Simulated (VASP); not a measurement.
OSZICAR of a VASP run on Sb (a7):

File OSZICAR:
```
       N       E                     dE             d eps       ncg     rms          rms(c)
DAV:   1     0.376018522609E+02    0.37602E+02   -0.36678E+03  2088   0.855E+02
DAV:   2    -0.666054568414E+01   -0.44262E+02   -0.43252E+02  2959   0.124E+02
DAV:   3    -0.817670237717E+01   -0.15162E+01   -0.15008E+01  2467   0.283E+01
DAV:   4    -0.819038184049E+01   -0.13679E-01   -0.13611E-01  2654   0.304E+00
DAV:   5    -0.819047872725E+01   -0.96887E-04   -0.96878E-04  2464   0.259E-01    0.315E+00
DAV:   6    -0.819030403936E+01    0.17469E-03   -0.19380E-03  2334   0.397E-01    0.191E+00
DAV:   7    -0.819058708432E+01   -0.28304E-03   -0.48885E-03  2202   0.619E-01    0.808E-02
DAV:   8    -0.819069468744E+01   -0.10760E-03   -0.13461E-04  2469   0.909E-02    0.188E-02
DAV:   9    -0.819071466017E+01   -0.19973E-04   -0.27419E-05  2261   0.407E-02    0.412E-03
DAV:  10    -0.819071576438E+01   -0.11042E-05   -0.21811E-06  2404   0.102E-02    0.105E-03
DAV:  11    -0.819071591353E+01   -0.14915E-06   -0.20834E-07  1088   0.353E-03
   1 F= -.46225666E+01 E0= -.46225075E+01  d E =-.462257E+01
       N       E                     dE             d eps       ncg     rms          rms(c)
DAV:   1    -0.793923145660E+01    0.25148E+00   -0.65212E+00  2239   0.145E+01    0.234E+00
DAV:   2    -0.780387028598E+01    0.13536E+00   -0.11342E-01  2250   0.252E+00    0.131E+00
DAV:   3    -0.773082040384E+01    0.73050E-01   -0.13619E-01  2193   0.200E+00    0.426E-01
DAV:   4    -0.773073543827E+01    0.84966E-04   -0.15474E-03  2359   0.364E-01    0.360E-01
DAV:   5    -0.773038422619E+01    0.35121E-03   -0.34716E-04  2337   0.132E-01    0.343E-02
DAV:   6    -0.773038734028E+01   -0.31141E-05   -0.27486E-05  2302   0.407E-02    0.186E-02
DAV:   7    -0.773038860758E+01   -0.12673E-05   -0.13499E-06  1297   0.916E-03    0.186E-03
DAV:   8    -0.773038857908E+01    0.28501E-07   -0.21088E-07  1081   0.428E-03
   2 F= -.45942014E+01 E0= -.45944698E+01  d E =0.283652E-01
       N       E                     dE             d eps       ncg     rms          rms(c)
DAV:   1    -0.810150274584E+01   -0.37111E+00   -0.18263E+00  2265   0.741E+00    0.122E+00
DAV:   2    -0.806219976507E+01    0.39303E-01   -0.35524E-02  2205   0.146E+00    0.706E-01
DAV:   3    -0.804110439313E+01    0.21095E-01   -0.41042E-02  2220   0.109E+00    0.202E-01
DAV:   4    -0.804106680863E+01    0.37584E-04   -0.42927E-04  2295   0.188E-01    0.160E-01
DAV:   5    -0.804097997464E+01    0.86834E-04   -0.98853E-05  2292   0.690E-02    0.551E-03
DAV:   6    -0.804098098417E+01   -0.10095E-05   -0.91389E-06  2252   0.230E-02    0.399E-03
DAV:   7    -0.804098089212E+01    0.92052E-07   -0.70783E-07  1120   0.636E-03
   3 F= -.46746755E+01 E0= -.46745568E+01  d E =-.521089E-01
       N       E                     dE             d eps       ncg     rms          rms(c)
DAV:   1    -0.803704336056E+01    0.39376E-02   -0.51617E-04  2235   0.126E-01    0.204E-02
DAV:   2    -0.803703285222E+01    0.10508E-04   -0.99242E-06  2209   0.238E-02    0.116E-02
DAV:   3    -0.803702849392E+01    0.43583E-05   -0.11784E-05  2215   0.184E-02    0.351E-03
DAV:   4    -0.803702847680E+01    0.17122E-07   -0.11176E-07  1055   0.321E-03
   4 F= -.46746803E+01 E0= -.46745680E+01  d E =-.521137E-01
       N       E                     dE             d eps       ncg     rms          rms(c)
DAV:   1    -0.802899717582E+01    0.80313E-02   -0.18151E-01  2231   0.261E+00    0.112E-01
DAV:   2    -0.802915218713E+01   -0.15501E-03   -0.47922E-03  2294   0.583E-01    0.722E-02
DAV:   3    -0.802896862841E+01    0.18356E-03   -0.41286E-04  2315   0.126E-01    0.172E-02
DAV:   4    -0.802896640786E+01    0.22206E-05   -0.17987E-05  2608   0.316E-02    0.183E-02
DAV:   5    -0.802896557151E+01    0.83635E-06   -0.13882E-06  1400   0.840E-03
   5 F= -.46824296E+01 E0= -.46825394E+01  d E =-.774930E-02
       N       E                     dE             d eps       ncg     rms          rms(c)
DAV:   1    -0.799957375858E+01    0.29393E-01   -0.10755E+00  2266   0.639E+00    0.272E-01
DAV:   2    -0.800056784454E+01   -0.99409E-03   -0.28383E-02  2321   0.142E+00    0.180E-01
DAV:   3    -0.799950128176E+01    0.10666E-02   -0.27858E-03  2321   0.327E-01    0.474E-02
DAV:   4    -0.799950317402E+01   -0.18923E-05   -0.66947E-05  2570   0.720E-02    0.456E-02
DAV:   5    -0.799949900476E+01    0.41693E-05   -0.90999E-06  2437   0.205E-02    0.111E-02
DAV:   6    -0.799949844777E+01    0.55699E-06   -0.20050E-06  1691   0.947E-03
   6 F= -.46918337E+01 E0= -.46918228E+01  d E =-.171534E-01
       N       E                     dE             d eps       ncg     rms          rms(c)
DAV:   1    -0.792768235961E+01    0.71817E-01   -0.42446E+00  2402   0.127E+01    0.603E-01
DAV:   2    -0.793309573480E+01   -0.54134E-02   -0.11570E-01  2341   0.284E+00    0.369E-01
DAV:   3    -0.792945778139E+01    0.36380E-02   -0.96552E-03  2225   0.632E-01    0.104E-01
DAV:   4    -0.792946817119E+01   -0.10390E-04   -0.20887E-04  2615   0.134E-01    0.843E-02
DAV:   5    -0.792946157501E+01    0.65962E-05   -0.50311E-05  2414   0.497E-02    0.965E-03
DAV:   6    -0.792946105047E+01    0.52454E-06   -0.49778E-06  2198   0.177E-02
   7 F= -.46998816E+01 E0= -.46998804E+01  d E =-.252013E-01
       N       E                     dE             d eps       ncg     rms          rms(c)
DAV:   1    -0.798861477383E+01   -0.59153E-01   -0.28287E-01  2274   0.324E+00    0.260E-01
DAV:   2    -0.798757817850E+01    0.10366E-02   -0.90124E-03  2338   0.696E-01    0.187E-01
DAV:   3    -0.798642642954E+01    0.11517E-02   -0.21545E-03  2204   0.267E-01    0.479E-02
DAV:   4    -0.798642514646E+01    0.12831E-05   -0.23880E-05  2477   0.446E-02    0.343E-02
DAV:   5    -0.798642373876E+01    0.14077E-05   -0.26086E-06  2259   0.133E-02    0.389E-03
DAV:   6    -0.798642373204E+01    0.67164E-08   -0.16387E-07  1126   0.332E-03
   8 F= -.47033294E+01 E0= -.47033901E+01  d E =-.344779E-02
       N       E                     dE             d eps       ncg     rms          rms(c)
DAV:   1    -0.797642593594E+01    0.99978E-02   -0.10440E-02  2303   0.625E-01    0.508E-02
DAV:   2    -0.797638851623E+01    0.37420E-04   -0.32021E-04  2303   0.132E-01    0.352E-02
DAV:   3    -0.797635202180E+01    0.36494E-04   -0.80067E-05  2208   0.514E-02    0.955E-03
DAV:   4    -0.797635194074E+01    0.81058E-07   -0.82417E-07  1715   0.860E-03
   9 F= -.47035164E+01 E0= -.47035676E+01  d E =-.363478E-02
       N       E                     dE             d eps       ncg     rms          rms(c)
DAV:   1    -0.797858359357E+01   -0.22316E-02   -0.31817E-03  2264   0.332E-01    0.227E-02
DAV:   2    -0.797858859547E+01   -0.50019E-05   -0.75687E-05  2265   0.701E-02    0.138E-02
DAV:   3    -0.797858676193E+01    0.18335E-05   -0.51506E-06  2399   0.160E-02    0.283E-03
DAV:   4    -0.797858677437E+01   -0.12437E-07   -0.97342E-08  1115   0.282E-03
  10 F= -.47037757E+01 E0= -.47038170E+01  d E =-.259286E-03
       N       E                     dE             d eps       ncg     rms          rms(c)
DAV:   1    -0.798484925612E+01   -0.62625E-02   -0.28457E-02  2274   0.992E-01    0.680E-02
DAV:   2    -0.798489829999E+01   -0.49044E-04   -0.68080E-04  2254   0.210E-01    0.416E-02
DAV:   3    -0.798488901704E+01    0.92830E-05   -0.44580E-05  2388   0.475E-02    0.829E-03
DAV:   4    -0.798488935869E+01   -0.34165E-06   -0.90965E-07  1944   0.829E-03
  11 F= -.47042272E+01 E0= -.47042151E+01  d E =-.710785E-03
       N       E                     dE             d eps       ncg     rms          rms(c)
DAV:   1    -0.798761739253E+01   -0.27284E-02   -0.61456E-03  2275   0.460E-01    0.315E-02
DAV:   2    -0.798762833449E+01   -0.10942E-04   -0.14619E-04  2261   0.974E-02    0.193E-02
DAV:   3    -0.798762611209E+01    0.22224E-05   -0.91790E-06  2386   0.218E-02    0.377E-03
DAV:   4    -0.798762616933E+01   -0.57240E-07   -0.17460E-07  1226   0.376E-03
  12 F= -.47042850E+01 E0= -.47042428E+01  d E =-.768566E-03
       N       E                     dE             d eps       ncg     rms          rms(c)
DAV:   1    -0.797945437528E+01    0.81717E-02   -0.69395E-03  2239   0.480E-01    0.531E-02
DAV:   2    -0.797942488311E+01    0.29492E-04   -0.14196E-04  2177   0.956E-02    0.294E-02
DAV:   3    -0.797940423329E+01    0.20650E-04   -0.51366E-05  2207   0.412E-02    0.871E-03
DAV:   4    -0.797940409902E+01    0.13427E-06   -0.59142E-07  1386   0.709E-03
  13 F= -.47044405E+01 E0= -.47043829E+01  d E =-.155481E-03
```

**Question.** Which electronic solver shows in the log?

**Answer.** It is blocked Davidson (ALGO = Normal, or the opening steps of other solvers). The INCAR had ALGO = Normal.

**Question.** Can the final energy be trusted as converged?

**Answer.** The calculation finished and met its thresholds. It stopped with EDIFF = 1E-6, NELM = 100, NSW = 40 and EDIFFG = -0.02 after 13 ionic steps (PBE GGA, plane waves, VASP's PBE PAW potentials (set 64)). Energy and stress use the plane-wave basis of the starting cell.

The compound is Sb in the a7 structure. This run relaxes it under an external pressure of 10 GPa. Symmetry was kept, so distortions that lower it aren't found.
